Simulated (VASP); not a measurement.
Computed with PBE GGA, VASP's PBE PAW potentials (set 64) (plane waves; VASP).

A VASP calculation is set up with these files.

### POSCAR
```
MgSe
1
    0.0000000000     2.7300000000     2.7300000000
    2.7300000000     0.0000000000     2.7300000000
    2.7300000000     2.7300000000     0.0000000000
Mg Se
1 1
Direct
  0.0000000000   0.0000000000   0.0000000000
  0.5000000000   0.5000000000   0.5000000000
```

**KPOINTS**
```
Regular mesh
0
Gamma
 4 4 4
0 0 0
```

### INCAR
```
ALGO=Exact
EDIFF=1E-8
ENCUT=500
GGA=PE
ISMEAR=0
LASPH=T
LCHARG=F
LOPTICS=T
LREAL=F
LWAVE=T
NBANDS=64
NELM=1
PREC=Normal
SIGMA=0.01
SYSTEM=MgSe
```

POTCAR, in this order: Mg_sv_GW Se_GW (PBE.64 set). Program: vasp_std. Read from the step before: WAVECAR.

The run wrote:

### OUTCAR
```
 ion  position               nearest neighbor table
   1  0.000  0.000  0.000-
   2  0.500  0.500  0.500-
  LATTYP: Found a face centered cubic cell.
 ALAT       =     5.4600000000
 Subroutine PRICEL returns:
 Original cell was already a primitive cell.
 Subroutine GETGRP returns: Found 48 space group operations
The static configuration has the point symmetry O_h .
The dynamic configuration has the point symmetry O_h .
 Subroutine INISYM returns: Found 48 space group operations
 Subroutine IBZKPT returns following result:
 Found      8 irreducible k-points:

 Following reciprocal coordinates:
            Coordinates               Weight
  0.000000  0.000000  0.000000      1.000000
  0.250000  0.000000  0.000000      8.000000
  0.500000  0.000000  0.000000      4.000000
  0.250000  0.250000  0.000000      6.000000
  0.500000  0.250000  0.000000     24.000000
 -0.250000  0.250000  0.000000     12.000000
  0.500000  0.500000  0.000000      3.000000
 -0.250000  0.500000  0.250000      6.000000
   k-points           NKPTS =      8   k-points in BZ     NKDIM =      8   number of bands    NBANDS=     64
   number of dos      NEDOS =    301   number of ions     NIONS =      2
   total plane-waves  NPLWV =  13824
   dimension x,y,z NGX =    24 NGY =   24 NGZ =   24
   dimension x,y,z NGXF=    48 NGYF=   48 NGZF=   48
   ions per type =               1   1
   PREC   = normal    normal or accurate (medium, high low for compatibility)
   ISTART =      1    job   : 0-new  1-cont  2-samecut
   ICHARG =      0    charge: 1-file 2-atom 10-const
   ISPIN  =      1    spin polarized calculation?
   LNONCOLLINEAR =      F non collinear calculations
   LSORBIT =      F    spin-orbit coupling
   INIWAV =      1    electr: 0-lowe 1-rand  2-diag
   ENCUT  =  500.0 eV  36.75 Ry    6.06 a.u.   7.04  7.04  7.04*2*pi/ulx,y,z
   NELM   =      1;   NELMIN=  2; NELMDL=  0     # of ELM steps
   EDIFF  = 0.1E-07   stopping-criterion for ELM
   LREAL  =      F    real-space projection
   NLSPLINE    = F    spline interpolate recip. space projectors
   LMAXMIX     =    2 max onsite mixed and CHGCAR
   VOSKOWN=      0    Vosko Wilk Nusair interpolation
   EDIFFG = 0.1E-06   stopping-criterion for IOM
   NSW    =      0    number of steps for IOM
   NBLOCK =      1;   KBLOCK =      1    inner block; outer block
   IBRION =     -1    ionic relax: 0-MD 1-quasi-New 2-CG
   NFREE  =      0    steps in history (QN), initial steepest desc. (CG)
   ISIF   =      2    stress and relaxation
   ISYM   =      2    0-nonsym 1-usesym 2-fastsym
   TEIN   =    0.0    initial temperature
   TEBEG  =    0.0;   TEEND  =   0.0 temperature during run
   SMASS  =  -3.00    Nose mass-parameter (am)
   PSTRESS=    0.0 pullay stress
   NELECT =      16.0000    total number of electrons
   EFERMI =   0.00;   METHOD = LEGACY
   ISMEAR =     0;   SIGMA  =   0.01  broadening in eV -4-tet -1-fermi 0-gaus
   IALGO  =     90    algorithm
   LDIAG  =      T    sub-space diagonalisation (order eigenvalues)
   IMIX   =      4    mixing-type and parameters
     AMIX     =   0.40;   BMIX     =  1.00
     AMIX_MAG =   1.60;   BMIX_MAG =  1.00
     AMIN     =   0.10
   GGA     = PE    functional components
   VOSKOWN =     0    Vosko Wilk Nusair interpolation
   LHFCALC =     F    Hartree Fock is set to
   LHFONE  =     F    Hartree Fock one center treatment
   AEXX    =    0.0000 exact exchange contribution
   IVDW    =     0    specifies the selected vdW correction
   LEPSILON=     F    determine dielectric tensor
   LRPA    =     F    only Hartree local field effects (RPA)
  energy-cutoff  :      500.00
  volume of cell :       40.69
      direct lattice vectors                 reciprocal lattice vectors
...
```

**OSZICAR**
```
       N       E                     dE             d eps       ncg     rms          rms(c)
DIA:   1    -0.215547764918E+02   -0.21555E+02    0.00000E+00     0   0.000E+00
   1 F= -.21554776E+02 E0= -.21554776E+02  d E =0.000000E+00
 imaginary and real dielectric function
```

OUTCAR:
```


 plasma frequency squared (from intraband transitions) (eV^2)
  --------------------------------------------------------------------------------------
       0.000       0.000       0.000
       0.000       0.000       0.000
       0.000       0.000       0.000

 plasma frequency squared (from interband transitions, int dw w eps(2)(w)) (eV^2)
  --------------------------------------------------------------------------------------
     413.626       0.000       0.000       0.000       0.000      -0.000
       0.000      -0.000     413.626       0.000       0.000       0.000
       0.000       0.000       0.000      -0.000     413.626       0.000
```
(Selected blocks of OUTCAR.)

### OUTCAR
```
 val. band max:        3.4914112825   @ k =   0.0000   0.0000   0.0000

 cond. band min:       5.2629239079   @ k =   0.5000   0.5000   0.0000



 k-point     1 :       0.0000    0.0000    0.0000
  band No.  band energies     occupation
      1     -71.9130      2.00000
      2     -38.6696      2.00000
      3     -38.6695      2.00000
      4     -38.6695      2.00000
      5      -9.4233      2.00000
      6       3.4914      2.00000
      7       3.4914      2.00000
      8       3.4914      2.00000
      9       6.0343      0.00000
     10      10.8799      0.00000
     11      10.8799      0.00000
     12      10.8799      0.00000
     13      13.4286      0.00000
     14      13.4286      0.00000
     15      14.4388      0.00000
     16      14.6979      0.00000
     17      14.6979      0.00000
     18      14.6980      0.00000
     19      21.5272      0.00000
     20      29.8472      0.00000
     21      29.8472      0.00000
     22      29.8473      0.00000
     23      32.7514      0.00000
     24      32.7515      0.00000
     25      32.7515      0.00000
     26      33.8966      0.00000
     27      33.8967      0.00000
     28      33.8967      0.00000
     29      34.4442      0.00000
     30      34.4442      0.00000
     31      37.5396      0.00000
     32      37.5396      0.00000
     33      42.5070      0.00000
     34      43.6546      0.00000
     35      43.6546      0.00000
     36      43.6546      0.00000
     37      45.1475      0.00000
     38      45.1476      0.00000
     39      45.1476      0.00000
     40      48.3906      0.00000
     41      48.3910      0.00000
     42      48.3910      0.00000
     43      48.5604      0.00000
     44      49.3851      0.00000
     45      49.3853      0.00000
     46      49.3853      0.00000
     47      50.0676      0.00000
     48      50.0676      0.00000
     49      50.0676      0.00000
     50      51.8454      0.00000
     51      51.8454      0.00000
     52      51.8455      0.00000
...
```

The density is held fixed in this step, so its total energy and stress have no physical meaning.

The compound is MgSe in the rock salt structure. The cell was not relaxed at this level. The k-mesh is coarse (spacing up to 0.50 per Å, 2π included), so the numbers may not be converged in it.
